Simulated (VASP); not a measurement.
Input:

```xyz
2
Lattice="3.1924 0.0000 0.0000 -1.5962 2.7647 0.0000 0.0000 0.0000 5.0450" Properties=species:S:1:pos:R:3 pbc="T T T"
Hf     0.0322     1.8291     1.2803
Hf     1.5640     0.9356     3.7647
```

Computed with LDA (Ceperley-Alder, Perdew-Zunger), VASP's LDA PAW potentials (set 64) (plane waves; VASP). Run with 180 eV cut-off, 6×6×6 Γ-centred mesh, Fermi-Dirac smearing of 0.20 eV, potentials Hf_pv.

At this cut-off the stress carries a Pulay error, which pulls relaxed volumes low.  Energy and stress use the plane-wave basis of the starting cell.

### Question
The ions, cell shape and volume are relaxed. Which structure does the run end with?

### Answer

```xyz
2
Lattice="3.0684 0.0006 0.0001 -1.5337 2.6577 -0.0001 0.0001 -0.0001 4.9355" Properties=species:S:1:pos:R:3 pbc="T T T"
Hf     0.0004     1.7721     1.2337
Hf     1.5344     0.8861     3.7018
```
Space group P6_3/mmc (194), at a tolerance of 0.03 Å.

### Question
How do energy and volume change from the first to the last step?

### Answer
The energy (σ→0) changes by -111.4 meV/atom and the volume by -9.6 %, in 19 ionic steps.

The structure comes from a computed database's Hf entry; how it stands against other phases isn't given here. In the starting cell atoms are displaced from their ideal sites. This run relaxes it. Symmetry was kept, so distortions that lower it aren't found. The k-mesh is coarse (spacing up to 0.39 per Å, 2π included), so the numbers may not be converged in it. The run is one of a series of settings (EDIFFG = -0.01, ENCUT = 180, IBRION = 2, ISIF = 3, ISMEAR = -1, NSW = 50, SIGMA = 0.2, KPOINTS 6×6×6 Γ-centred mesh against the base run), some of them coarse on purpose.
